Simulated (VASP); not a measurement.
VASP runs on FeS (space group P6_3/mmc) share one base input (PBE GGA, plane waves, VASP's PBE PAW potentials (set 64)) and change the settings named in each case.

KPOINTS:
```
Regular mesh
0
Gamma
  6 6 3
```

POSCAR:
```
FeS
1
    3.4450000000     0.0000000000     0.0000000000
   -1.7225000000     2.9834580000     0.0000000000
    0.0000000000     0.0000000000     5.7630000000
Fe S
2 2
Direct
  0.0000000000   0.0000000000   0.0000000000
  0.0000000000   0.0000000000   0.5000000000
  0.3333330000   0.6666670000   0.2500000000
  0.6666670000   0.3333330000   0.7500000000
```

### INCAR
```
! general
SYSTEM  = FeS
PREC    = Accurate
ENCUT   = 300   ! plane-wave cut-off (eV)
LREAL   = .FALSE.
LASPH   = .TRUE.   ! aspherical one-centre terms

! electronic loop
EDIFF   = 1E-6   ! SCF stop (eV)
NELM    = 100   ! most electronic steps
ALGO    = Normal
LMAXMIX = 4   ! l cut-off of mixed one-centre charges

! smearing
ISMEAR  = 0   ! Gaussian
SIGMA   = 0.136

! functional
GGA     = PE

! spin
ISPIN   = 2   ! spin-polarised
MAGMOM  = 4.0 4.0 0.0 0.0

! ions
ISIF    = 2

! output
LWAVE   = .FALSE.
LCHARG  = .FALSE.
LORBIT  = 11   ! lm-projected
```

POTCAR, in this order: Fe S (PBE.64 set). Program: vasp_std.

```tsv
change	E(σ→0) (eV/atom)	pressure (GPa)	moment (μB)	−TS (eV)
base run	-6.3594	-4.91	5.87	-0.0572
GGA removed, POTCAR Fe S (LDA.64 set)	-7.1357	-22.00	4.23	-0.0535
KPOINTS 4×4×2 Γ-centred mesh	-6.3595	-3.07	6.28	-0.0484
LDAU = .TRUE., LDAUJ = 0 0, LDAUL = 2 -1, LDAUTYPE = 2, LDAUU = 6.0 0	-4.6400	8.75	8.00	-0.0234
```
 Energies of different potentials or functionals have different zeros.  The moments were started parallel, and other spin orders were not tried in this run. At 300 eV the pressure can carry a Pulay error.

Left out are runs that ran out of time, are held back, or changed the cell or the kind of run, fixed moments of cells without a moment, rows past the twelfth, gaps on odd meshes, pressures of charged cells and columns that move by less than the noise.

The structure comes from a measured FeS entry (P6_3/mmc) of the Crystallography Open Database, whose conditions weren't checked. The cell was not relaxed at this level.
